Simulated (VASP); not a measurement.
The system is RbPd.

```
CELL_PARAMETERS angstrom
0.00000 3.11490 3.11490
3.11490 0.00000 3.11490
3.11490 3.11490 0.00000
ATOMIC_POSITIONS crystal
Rb 0.53107 0.48565 0.48347
Pd 0.98369 0.99574 0.00745
```

The cell was built by a generator and needn't be a form met in nature.

The cell isn't the ideal one: atoms moved at random, drawn with an rms of 0.1 Å.

| Quantity | Value |
| --- | --- |
| Program | VASP 6.6.1 |
| Task | relaxation of the atoms |
| Functional | r2SCAN |
| Potentials or basis | VASP PAW PBE potentials, release 64 (Rb_sv, Pd) |
| Cutoff | 520 eV |
| k mesh | 7 × 7 × 7 |
| Occupations | methfessel-paxton, width 0.1 eV |
| Spin | no spin polarisation |

At the start: pressure 2.8 GPa; volume 30.22 Å³/atom.

Question: Where does the relaxation end?

Answer: Over 5 steps the energy falls by 10.1 meV/atom; space group Fm-3m (No. 225, to 0.05 Å).

Step by step:
```csv
step,energy change (eV),largest force (eV/Å),pressure (GPa)
1,0.0000,0.2320,2.84
2,-0.0049,0.2027,2.80
3,-0.0155,0.1120,2.74
4,-0.0185,0.0705,2.72
5,-0.0202,0.0033,2.71
```

Final structure:
```cif
data_structure
_symmetry_space_group_name_H-M 'P 1'
_symmetry_Int_Tables_number 1
_cell_length_a 4.4051
_cell_length_b 4.4051
_cell_length_c 4.4051
_cell_angle_alpha 60.000
_cell_angle_beta 60.000
_cell_angle_gamma 60.000
_cell_volume 60.45
loop_
_atom_site_label
_atom_site_type_symbol
_atom_site_fract_x
_atom_site_fract_y
_atom_site_fract_z
_atom_site_occupancy
Rb1 Rb 0.50762 0.49048 0.49553 1
Pd1 Pd 0.00715 0.99091 0.99539 1
```

Caveat: the PAW data sets were made with another functional, which shifts forces and pressure a little.

The r2SCAN relaxation behind this (2 atoms in its input) took 17 min of wall time on one MPI rank of Intel Xeon 6975P-C (Granite Rapids). The command was `mpirun -np 1 vasp_std > vasp.out`. The host was shared with other jobs.
